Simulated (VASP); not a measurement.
Method: PBEsol GGA, VASP's PBE PAW potentials (set 64) (plane waves; VASP).

Input for VASP

**INCAR**
```
ISIF  =  2   ! forces and stress, cell fixed
ALGO  =  Normal
PREC  =  Accurate
LCHARG  =  .TRUE.
LEFG  =  .TRUE.
LORBIT  =  11
LWAVE  =  .FALSE.
EDIFF  =  1E-7   ! SCF stop (eV)
GGA  =  PS
ENCUT  =  400
NEDOS  =  601
LREAL  =  .FALSE.   ! projection in real space or not
NELM  =  100   ! most electronic steps
SYSTEM  =  ZrIr3
ISMEAR  =  -5   ! tetrahedra, Bloechl
LMAXMIX  =  6   ! l cut-off of mixed one-centre charges
LASPH  =  .TRUE.   ! aspherical one-centre terms
```

**POSCAR**
```
ZrIr3
1
    3.9355028947     0.0000000000     0.0000000000
    0.0000000000     3.9355028947     0.0000000000
    0.0000000000     0.0000000000     3.9355028947
Zr Ir
1 3
Direct
  0.0000000000   0.0000000000   0.0000000000
  0.5000000000   0.5000000000   0.0000000000
  0.0000000000   0.5000000000   0.5000000000
  0.5000000000   0.0000000000   0.5000000000
```

KPOINTS:
```
Automatic mesh
0
Gamma
9 9 9
0 0 0
```

POTCAR, in this order: Zr_sv Ir (PBE.64 set). Program: vasp_std.

The resulting files:

OSZICAR:
```
       N       E                     dE             d eps       ncg     rms          rms(c)
DAV:   1     0.380371239214E+03    0.38037E+03   -0.16030E+04  1610   0.139E+03
DAV:   2    -0.119590658278E+02   -0.39233E+03   -0.38506E+03  1625   0.482E+02
DAV:   3    -0.425789027197E+02   -0.30620E+02   -0.29910E+02  2430   0.115E+02
DAV:   4    -0.439447610402E+02   -0.13659E+01   -0.13624E+01  2358   0.265E+01
DAV:   5    -0.439914729677E+02   -0.46712E-01   -0.46671E-01  2359   0.376E+00    0.301E+01
DAV:   6    -0.420084150982E+02    0.19831E+01   -0.78919E+00  2524   0.234E+01    0.114E+01
DAV:   7    -0.416232616145E+02    0.38515E+00   -0.17639E+00  2132   0.796E+00    0.388E+00
DAV:   8    -0.415522489551E+02    0.71013E-01   -0.32454E-01  2205   0.506E+00    0.103E+00
DAV:   9    -0.415470321113E+02    0.52168E-02   -0.16304E-02  2452   0.926E-01    0.209E-01
DAV:  10    -0.415468594284E+02    0.17268E-03   -0.17508E-03  2188   0.425E-01    0.452E-02
DAV:  11    -0.415469091942E+02   -0.49766E-04   -0.13431E-04  2439   0.911E-02    0.164E-02
DAV:  12    -0.415468875957E+02    0.21598E-04   -0.10740E-05  2309   0.257E-02    0.379E-03
DAV:  13    -0.415468824826E+02    0.51131E-05   -0.28838E-06  2589   0.112E-02    0.252E-03
DAV:  14    -0.415468850302E+02   -0.25475E-05   -0.59772E-07  2003   0.513E-03    0.404E-04
DAV:  15    -0.415468847799E+02    0.25032E-06   -0.28399E-08  1106   0.138E-03    0.182E-04
DAV:  16    -0.415468848526E+02   -0.72782E-07   -0.36088E-09  1064   0.515E-04
   1 F= -.41546885E+02 E0= -.41546885E+02  d E =0.000000E+00
```

### OUTCAR
```
------------------------ aborting loop because EDIFF is reached ----------------------------------------
  FORCE on cell =-STRESS in cart. coord.  units (eV):
  Direction    XX          YY          ZZ          XY          YZ          ZX
  --------------------------------------------------------------------------------------
  Total       -0.0536387     -0.0536387     -0.0536387     -0.0000000     -0.0000000     -0.0000000
  in kB       -1.4098987     -1.4098987     -1.4098987     -0.0000000     -0.0000000     -0.0000000
  external PRESSURE =      -1.4098987 kB  Pullay stress =       0.0000000 kB
  volume of cell :       60.95
      direct lattice vectors                 reciprocal lattice vectors
     3.935502895  0.000000000  0.000000000     0.254097132  0.000000000  0.000000000
     0.000000000  3.935502895  0.000000000     0.000000000  0.254097132  0.000000000
     0.000000000  0.000000000  3.935502895     0.000000000  0.000000000  0.254097132
  FREE ENERGIE OF THE ION-ELECTRON SYSTEM (eV)
  ---------------------------------------------------
  free  energy   TOTEN  =       -41.5468848526 eV

  energy  without entropy=      -41.5468848526  energy(sigma->0) =      -41.54688485

 total charge

# of ion       s       p       d       tot
------------------------------------------
    1        2.231   6.027   1.707   9.965
    2        0.702   0.658   7.022   8.382
    3        0.702   0.658   7.022   8.382
    4        0.702   0.658   7.022   8.382
--------------------------------------------------
tot          4.338   8.000  22.774  35.112
```
(Selected blocks of OUTCAR.)

For a metal the tetrahedron method with Blöchl corrections gives inexact stress and forces.

The structure comes from a computed database's ZrIr3 entry (Pm-3m); how it stands against other phases isn't given here. It was relaxed first. The electron count is odd and the run is not spin-polarised, which forces a metal.
